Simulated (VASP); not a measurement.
Consider the following.

```
TlBr
1.0
    4.14986     0.00000     0.00000
    0.00000     4.14986     0.00000
    0.00000     0.00000     4.14986
Tl Br
1 1
Direct
  0.00000   0.00000   0.00000
  0.50000   0.50000   0.50000
```

Level of theory: vdW-DF2, VASP's PBE PAW potentials (set 64) (plane waves; VASP). Run with 520 eV cut-off, Gaussian smearing of 0.050 eV, potentials Tl_d Br.

Unless said otherwise, spin-orbit coupling is left out, though it shifts the bands of the heavy elements here.

### Question
Give the energies of bands 7 to 13 at the high-symmetry points, in eV from the valence-band maximum.

### Answer

| band | Γ | X | M | R |
|---|---|---|---|---|
| 7 | -4.51 | -4.95 | -3.71 | -3.00 |
| 8 | -0.76 | -0.37 | -2.08 | -1.27 |
| 9 | -0.76 | -0.37 | -2.08 | -1.27 |
| 10 | -0.76 | 0.00 | -0.29 | -1.27 |
| 11 | 6.61 | 2.11 | 4.63 | 2.52 |
| 12 | 6.61 | 5.59 | 4.63 | 2.52 |
| 13 | 6.61 | 5.59 | 6.74 | 2.52 |

The gap is direct, 2.11 eV, from the valence maximum at X to the conduction minimum at X.

The compound is TlBr in the CsCl type structure. It was relaxed first, which changed the volume by +13 %.
